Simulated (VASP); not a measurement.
# PmTe2: single point with PBEsol

Crystal: PmTe2.

```xyz
3
Lattice="4.3499 0.0000 0.0000 -2.1749 3.7671 0.0000 0.0000 0.0000 6.3736" Properties=species:S:1:pos:R:3 pbc="T T T"
Pm    0.0000    0.0000    0.0000
Te    0.0000    2.5114    1.7717
Te    2.1749    1.2557    4.6019
```

The cell comes from a database or a generator and needn't be the stable form of this composition.

```
Program                : VASP 6.6.1
Task                   : single point
Functional             : PBEsol
Potentials or basis    : VASP PAW PBE potentials, release 64 (Pm, Te)
Cutoff                 : 520 eV
k mesh                 : 8 × 8 × 4
Occupations            : gaussian, width 0.05 eV
Spin                   : collinear spin, typed start
Starting moments       : [4.0, 0.0, 0.0] μB
Dipole correction      : no
Further INCAR settings : ALGO = Fast; EDIFF = 1e-06; NBANDS = 24
```

The pressure is -0.4 GPa, the largest force is 0.046 eV/Å and the band gap on the k mesh is none (metal or under the smearing width). The net moment is 3.91 μB per cell, the site moments are Pm +4.15; Te -0.11 μB and the valence electrons inside the program's atomic spheres are Pm 12.31; Te 3.40.

Forces on the atoms (eV/Å):
```
Pm   0.000  0.000  0.000
Te   0.000  0.000 -0.046
Te   0.000  0.000  0.046
```

Stress tensor (GPa, compression positive):
```
-0.13  0.00  0.00
 0.00 -0.13  0.00
 0.00  0.00 -0.89
```

Levels at points of the mesh, in eV from the Fermi level:
Spin up:
```csv
k point,band 12,band 13,band 14,band 15,band 16,band 17,band 18,band 19
"(0.00, 0.00, 0.00)",-0.40,-0.40,-0.38,-0.37,0.14,1.28,1.28,1.63
"(0.50, 0.00, 0.00)",-0.87,-0.48,-0.37,-0.31,-0.06,0.05,0.22,0.25
"(0.00, 0.00, 0.50)",-0.59,-0.44,-0.44,-0.38,0.14,0.30,0.88,0.88
"(0.50, 0.00, 0.50)",-0.65,-0.48,-0.20,-0.18,-0.02,0.20,0.66,0.68
```
Spin down:
```tsv
k point	band 10	band 11	band 12	band 13	band 14	band 15
(0.00, 0.00, 0.00)	0.37	0.37	0.87	2.18	2.99	2.99
(0.50, 0.00, 0.00)	-0.91	-0.84	-0.84	2.01	2.31	2.54
(0.00, 0.00, 0.50)	-1.00	-0.07	-0.07	2.18	2.88	2.88
(0.50, 0.00, 0.50)	-0.96	0.00	0.25	2.26	2.28	2.51
```

Wall time 9.3 min on 1 thread of Intel(R) Xeon(R) Platinum 8259CL CPU @ 2.50GHz (Skylake/Cascade Lake) (shared host), peak memory 0.37 GiB.

Caveat: the magnetic or orbital state may not be the lowest; the PAW data sets were made with another functional, which shifts forces and pressure a little; spin-orbit coupling is left out, which moves the levels of the heavy elements; without U or exact exchange the f levels are misplaced, which can close gaps and shift moments and volumes. The state reached can hang on the start; a lower one may exist.
